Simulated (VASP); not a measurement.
Here is a VASP 6.6.1 calculation.

INCAR

```
SYSTEM = NiSe2
PREC = Accurate
ENCUT = 520
EDIFF = 1E-7
ISMEAR = -1
SIGMA = 0.02
LREAL = .False.
LASPH = .True.
NELM = 60
ALGO = Normal
ISIF = 2
LWAVE = .False.
LCHARG = .True.
GGA = PE
LELF = .True.
LVHAR = .True.
NBANDS = 18
```

KPOINTS

```
regular mesh
0
Gamma
  6 6 6
  0 0 0
```

The input POSCAR:

```
NiSe2
1.0
    0.0000000000      3.0028279541      3.0028279541
    3.0028279541      0.0000000000      3.0028279541
    3.0028279541      3.0028279541      0.0000000000
Ni Se
1 2
Direct
    0.0000000000      0.0000000000      0.0000000000
    0.2500000000      0.2500000000      0.2500000000
    0.7500000000      0.7500000000      0.7500000000
```

Potentials or basis: VASP PAW PBE potentials, release 64 (Ni, Se).

The run is started by

```sh
$ cat potpaw_PBE.64/Ni/POTCAR potpaw_PBE.64/Se/POTCAR > POTCAR
$ mpirun -np 1 vasp_std > vasp.out
```

Problem. Predict the band gap on the k mesh.

Solution. None (metal or under the smearing width).

Problem. Predict the pressure.

Solution. 1.4 GPa.

Caveat: the run has no spin polarisation. With open d or f shells a metallic result of PBE can be an artefact of self-interaction; +U or a hybrid may open a gap.

Time and hardware: the PBE single point behind this (3 atoms in its input) took 15 s of wall time on one MPI rank of Intel Xeon Platinum 8559C (Emerald Rapids). The host was shared, so the time is rough.
